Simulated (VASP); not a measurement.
All values below come from PBE GGA, VASP's PBE PAW potentials (set 64) (plane waves; VASP).

VASP ran on this input.

File KPOINTS:
```
Automatic mesh
0
Gamma
10 10 6
0 0 0
```

### INCAR
```
ALGO = Normal
EDIFF = 1E-02
ENCUT = 300
GGA = PE
ISIF = 2
ISMEAR = 0
ISPIN = 2
LASPH = T
LCHARG = F
LMAXMIX = 6
LORBIT = 11
LREAL = F
LWAVE = F
NELM = 100
PREC = Accurate
SIGMA = 0.2
SYSTEM = Dy
```

File POSCAR:
```
Dy
5.6879690
  0.6528572853   0.0000000000   0.0000000000
 -0.3264286426   0.5653909155   0.0000000000
  0.0000000000   0.0000000000   1.0000000000
Dy
2
Cart
 -0.0000003264   0.3769274654   0.2500000000
  0.3264289691   0.1884634500   0.7500000000
```

POTCAR, in this order: Dy (PBE.64 set). Program: vasp_std. The INCAR's line for the spin-polarised start is left out here.

The run wrote:

**OSZICAR**
```
       N       E                     dE             d eps       ncg     rms          rms(c)
DAV:   1     0.248613836102E+03    0.24861E+03   -0.11161E+04  8138   0.271E+03
DAV:   2     0.317788983936E+02   -0.21683E+03   -0.20205E+03  7880   0.291E+02
DAV:   3    -0.625161835903E+01   -0.38031E+02   -0.36321E+02  8479   0.112E+02
DAV:   4    -0.134152178293E+02   -0.71636E+01   -0.70068E+01 12696   0.417E+01
DAV:   5    -0.137690069816E+02   -0.35379E+00   -0.35260E+00 10413   0.113E+01    0.305E+01
DAV:   6    -0.307860041455E+02   -0.17017E+02   -0.83510E+01  7720   0.123E+02    0.121E+02
DAV:   7    -0.169070404267E+02    0.13879E+02   -0.14205E+01  7127   0.288E+01    0.643E+01
DAV:   8    -0.155172423387E+02    0.13898E+01   -0.12593E+01  8490   0.303E+01    0.206E+01
DAV:   9    -0.156713120620E+02   -0.15407E+00   -0.12189E+00 11177   0.779E+00    0.276E+01
DAV:  10    -0.164476824645E+02   -0.77637E+00   -0.11811E+00  8463   0.122E+01    0.248E+01
DAV:  11    -0.157152585399E+02    0.73242E+00   -0.10260E+00  8015   0.119E+01    0.130E+01
DAV:  12    -0.157936131575E+02   -0.78355E-01   -0.52168E-02  7808   0.201E+00    0.925E+00
DAV:  13    -0.157156610191E+02    0.77952E-01   -0.15856E-01  8356   0.622E+00    0.422E+00
DAV:  14    -0.157641461791E+02   -0.48485E-01   -0.84326E-02  8012   0.421E+00    0.339E+00
DAV:  15    -0.157555872631E+02    0.85589E-02   -0.27172E-02  4312   0.216E+00
   1 F= -.15755587E+02 E0= -.15607385E+02  d E =-.296405E+00  mag=     9.7981
```

### OUTCAR
```
------------------------ aborting loop because EDIFF is reached ----------------------------------------
  FORCE on cell =-STRESS in cart. coord.  units (eV):
  Direction    XX          YY          ZZ          XY          YZ          ZX
  --------------------------------------------------------------------------------------
  Total        3.3537672      3.3537662     -0.5548178      0.0000000     -0.0000000      0.0000000
  in kB       79.1051482     79.1051262    -13.0864620      0.0000000     -0.0000000      0.0000000
  external PRESSURE =      48.3746041 kB  Pullay stress =       0.0000000 kB
  volume of cell :       67.93
      direct lattice vectors                 reciprocal lattice vectors
     3.713432000  0.000000000  0.000000000     0.269292665  0.155476214  0.000000000
    -1.856716000  3.215926000  0.000000000     0.000000000  0.310952429  0.000000000
     0.000000000  0.000000000  5.687969000     0.000000000  0.000000000  0.175809678
 POSITION                                       TOTAL-FORCE (eV/Angst)
 -----------------------------------------------------------------------------------
     -0.00000      2.14395      1.42199        -0.000000      0.000000      0.000000
      1.85672      1.07197      4.26598         0.000000      0.000000      0.000000
 -----------------------------------------------------------------------------------
    total drift:                               -0.001812      0.000653     -0.000012
  FREE ENERGIE OF THE ION-ELECTRON SYSTEM (eV)
  ---------------------------------------------------
  free  energy   TOTEN  =       -15.7555872631 eV

  energy  without entropy=      -15.4591822773  energy(sigma->0) =      -15.60738477

 total charge

# of ion       s       p       d       f       tot
--------------------------------------------------
    1        2.156   5.784   0.456   9.362  17.758
    2        2.156   5.784   0.456   9.362  17.758
--------------------------------------------------
tot          4.313  11.568   0.911  18.724  35.516

 magnetization (x)

# of ion       s       p       d       f       tot
--------------------------------------------------
    1        0.010  -0.038   0.097   4.502   4.571
    2        0.010  -0.038   0.097   4.502   4.571
--------------------------------------------------
tot          0.020  -0.076   0.193   9.004   9.141
```
(Selected blocks of OUTCAR.)

At this cut-off the stress carries a Pulay error, which pulls relaxed volumes low. The run starts ferromagnetic, with 5 μB on each atom. The 4f electrons are in the valence, and with neither a Hubbard U nor spin–orbit coupling PBE leaves their bands partly filled at the Fermi level, which is a poor picture of dysprosium's localised 4f shell. The moments are spin only.

The structure comes from a computed database's Dy entry; how it stands against other phases isn't given here. The cell was not relaxed at this level. The run is one of a series of settings, and its EDIFF = 1E-02 is loose on purpose: the loop stops while the energy still moves by about 0.01 eV per step, so the energy, stress and moments are not tightly converged.
